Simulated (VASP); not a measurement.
Calculation: PBEsol GGA, VASP's PBE PAW potentials (set 64) (plane waves; VASP).

A VASP calculation is set up with these files.

File POSCAR:
```
Zr
1
    1.3978013321    -2.4210622565    -0.0000000000
    1.3978013321     2.4210622565    -0.0000000000
    0.0000000000    -0.0000000000     4.9274475728
Zr
2
Direct
  0.3333330000   0.6666670000   0.2500000000
  0.6666670000   0.3333330000   0.7500000000
```

INCAR:
```
# general
SYSTEM  = Zr
PREC    = Accurate
ENCUT   = 500
LREAL   = .FALSE.   # projection in real space or not
LASPH   = .TRUE.   # aspherical one-centre terms

# electronic loop
EDIFF   = 1E-6   # SCF stop (eV)
NELM    = 100   # most electronic steps
ALGO    = Normal   # blocked Davidson
LMAXMIX = 4   # l cut-off of mixed one-centre charges

# smearing
ISMEAR  = 1   # Methfessel-Paxton
SIGMA   = 0.1   # width (eV)

# functional
GGA     = PS

# ions
IBRION  = 2   # conjugate gradients
NSW     = 40
ISIF    = 3   # ions, shape and volume
EDIFFG  = -0.02   # ionic stop
PSTRESS = 450   # kbar

# output
LWAVE   = .FALSE.
LCHARG  = .FALSE.
```

KPOINTS:
```
Automatic mesh
0
gamma
15 15 8
```

POTCAR, in this order: Zr_sv (PBE.64 set). Program: vasp_std.

The run wrote:

**OSZICAR**
```
       N       E                     dE             d eps       ncg     rms          rms(c)
DAV:   1     0.222453558452E+03    0.22245E+03   -0.13852E+04  4320   0.151E+03
DAV:   2    -0.289752255416E+01   -0.22535E+03   -0.22306E+03  5408   0.428E+02
DAV:   3    -0.169747438509E+02   -0.14077E+02   -0.13858E+02  8080   0.813E+01
DAV:   4    -0.171778658339E+02   -0.20312E+00   -0.20307E+00  4696   0.109E+01
DAV:   5    -0.171828371529E+02   -0.49713E-02   -0.49712E-02  6320   0.116E+00    0.288E+01
DAV:   6    -0.168350944028E+02    0.34774E+00   -0.61414E-01  4736   0.771E+00    0.135E+01
DAV:   7    -0.168100502810E+02    0.25044E-01   -0.53181E-01  6304   0.613E+00    0.134E+00
DAV:   8    -0.168199192648E+02   -0.98690E-02   -0.86394E-02  5408   0.277E+00    0.227E-01
DAV:   9    -0.168193240516E+02    0.59521E-03   -0.36065E-03  5048   0.693E-01    0.746E-02
DAV:  10    -0.168192620901E+02    0.61962E-04   -0.15595E-04  5768   0.127E-01    0.254E-02
DAV:  11    -0.168192608546E+02    0.12355E-05   -0.13767E-05  5040   0.377E-02    0.416E-03
DAV:  12    -0.168192599470E+02    0.90754E-06   -0.84668E-07  3216   0.926E-03
   1 F= -.74521559E+01 E0= -.74522184E+01  d E =-.745216E+01
       N       E                     dE             d eps       ncg     rms          rms(c)
DAV:   1    -0.167975979559E+02    0.21663E-01   -0.11155E-01  4432   0.338E+00    0.516E-01
DAV:   2    -0.167954656066E+02    0.21323E-02   -0.58484E-03  4864   0.703E-01    0.155E-01
DAV:   3    -0.167949896630E+02    0.47594E-03   -0.22979E-03  6760   0.385E-01    0.106E-01
DAV:   4    -0.167950412890E+02   -0.51626E-04   -0.75022E-05  5176   0.719E-02    0.430E-02
DAV:   5    -0.167950712739E+02   -0.29985E-04   -0.11048E-04  7176   0.659E-02    0.112E-02
DAV:   6    -0.167950727163E+02   -0.14424E-05   -0.24745E-06  3480   0.142E-02    0.427E-03
DAV:   7    -0.167950732560E+02   -0.53968E-06   -0.28750E-07  2400   0.725E-03
   2 F= -.74522276E+01 E0= -.74522963E+01  d E =-.717147E-04
       N       E                     dE             d eps       ncg     rms          rms(c)
DAV:   1    -0.168042698525E+02   -0.91971E-02   -0.14781E-02  4464   0.123E+00    0.188E-01
DAV:   2    -0.168039881385E+02    0.28171E-03   -0.77797E-04  4816   0.257E-01    0.564E-02
DAV:   3    -0.168039266788E+02    0.61460E-04   -0.30767E-04  6784   0.141E-01    0.387E-02
DAV:   4    -0.168039311746E+02   -0.44958E-05   -0.95011E-06  4976   0.262E-02    0.159E-02
DAV:   5    -0.168039326077E+02   -0.14331E-05   -0.14601E-05  6480   0.240E-02    0.401E-03
DAV:   6    -0.168039323976E+02    0.21013E-06   -0.31379E-07  2344   0.548E-03
   3 F= -.74522614E+01 E0= -.74523281E+01  d E =-.105569E-03
       N       E                     dE             d eps       ncg     rms          rms(c)
DAV:   1    -0.168171208945E+02   -0.13188E-01   -0.69178E-02  4368   0.258E+00    0.314E-01
DAV:   2    -0.168161016956E+02    0.10192E-02   -0.25611E-03  4856   0.453E-01    0.113E-01
DAV:   3    -0.168158272936E+02    0.27440E-03   -0.10739E-03  6816   0.263E-01    0.496E-02
DAV:   4    -0.168158357379E+02   -0.84443E-05   -0.25991E-05  4992   0.445E-02    0.209E-02
DAV:   5    -0.168158372711E+02   -0.15332E-05   -0.19720E-05  5784   0.290E-02    0.384E-03
DAV:   6    -0.168158371289E+02    0.14223E-06   -0.50135E-07  2496   0.624E-03
   4 F= -.74523460E+01 E0= -.74524203E+01  d E =-.845953E-04
```

File OUTCAR:
```
------------------------ aborting loop because EDIFF is reached ----------------------------------------
  FORCE on cell =-STRESS in cart. coord.  units (eV):
  Direction    XX          YY          ZZ          XY          YZ          ZX
  --------------------------------------------------------------------------------------
  Total        9.3587859      9.3587756      9.3610394      0.0000000      0.0000000      0.0000000
  in kB      449.7738708    449.7733783    449.8821711      0.0000000      0.0000000      0.0000000
  external PRESSURE =      -0.1901932 kB  Pullay stress =     450.0000000 kB
  volume of cell :       33.34
      direct lattice vectors                 reciprocal lattice vectors
     1.399782862 -2.424493709  0.000000000     0.357198258 -0.206228623  0.000000000
     1.399782862  2.424493709 -0.000000000     0.357198258  0.206228623  0.000000000
    -0.000000000  0.000000000  4.911613020    -0.000000000  0.000000000  0.203599102
 POSITION                                       TOTAL-FORCE (eV/Angst)
 -----------------------------------------------------------------------------------
      1.39978      0.80817      1.22790         0.000000     -0.000000      0.000000
      1.39978     -0.80817      3.68371        -0.000000      0.000000      0.000000
 -----------------------------------------------------------------------------------
    total drift:                                0.000055      0.001011     -0.000014
  FREE ENERGIE OF THE ION-ELECTRON SYSTEM (eV)
  ---------------------------------------------------
  free  energy   TOTEN  =       -16.8158371289 eV

  energy  without entropy=      -16.8160600257  energy(sigma->0) =      -16.81591143
  enthalpy is  TOTEN    =        -7.4523460164 eV   P V=        9.3634911124

 reached required accuracy - stopping structural energy minimisation
```
(Selected blocks of OUTCAR.)

File CONTCAR:
```
Zr
   1.00000000000000
     1.3997828619879213   -2.4244937092177881    0.0000000000000000
     1.3997828619879213    2.4244937092177881   -0.0000000000000000
    -0.0000000000000000    0.0000000000000000    4.9116130201950652
  Zr
     2
Direct
     0.3333330000000032    0.6666669999999968    0.2500000000000000
     0.6666669999999968    0.3333330000000032    0.7500000000000000
```

**OUTCAR**
```
 val. band max:       12.9371777147   @ k =   0.2667   0.2000   0.0000

 cond. band min:      12.9812651518   @ k =   0.0667   0.0000   0.0000


 Fermi energy:        12.9747119838

 k-point     1 :       0.0000    0.0000    0.0000
  band No.  band energies     occupation
      1     -35.3258      2.00000
      2     -34.9220      2.00000
      3     -14.4648      2.00000
      4     -12.1729      2.00000
      5     -12.0969      2.00000
      6     -12.0969      2.00000
      7     -11.8769      2.00000
      8     -11.8769      2.00000
      9       7.2285      2.00000
     10       9.2783      2.00000
     11      12.9870      0.79332
     12      14.1047     -0.00000
     13      14.1047     -0.00000
     14      14.8708     -0.00000
     15      14.8708     -0.00000
     16      15.2691      0.00000

 k-point     2 :       0.0667    0.0000    0.0000
  band No.  band energies     occupation
      1     -35.3039      2.00000
      2     -34.9071      2.00000
      3     -14.4282      2.00000
      4     -12.2143      2.00000
      5     -12.1781      2.00000
      6     -12.1289      2.00000
      7     -11.9945      2.00000
      8     -11.8946      2.00000
      9       7.4286      2.00000
     10       9.4856      2.00000
     11      12.9813      0.88935
     12      13.9917     -0.00000
     13      14.2968     -0.00000
     14      14.6665     -0.00000
     15      14.8093     -0.00000
     16      15.0582      0.00000

 k-point     3 :       0.1333    0.0000    0.0000
  band No.  band energies     occupation
      1     -35.2408      2.00000
      2     -34.8651      2.00000
      3     -14.3212      2.00000
      4     -12.5404      2.00000
      5     -12.3157      2.00000
      6     -12.2164      2.00000
      7     -12.1954      2.00000
      8     -11.9464      2.00000
      9       7.9767      2.00000
     10      10.0138      2.00000
     11      12.7484      2.00626
     12      13.7502     -0.00000
     13      13.8788     -0.00000
...
```

The compound is Zr in the hcp structure. This run relaxes it under an external pressure of 45 GPa, where real zirconium is bcc, so hcp is a hypothetical phase here. Symmetry was kept, so distortions that lower it aren't found.
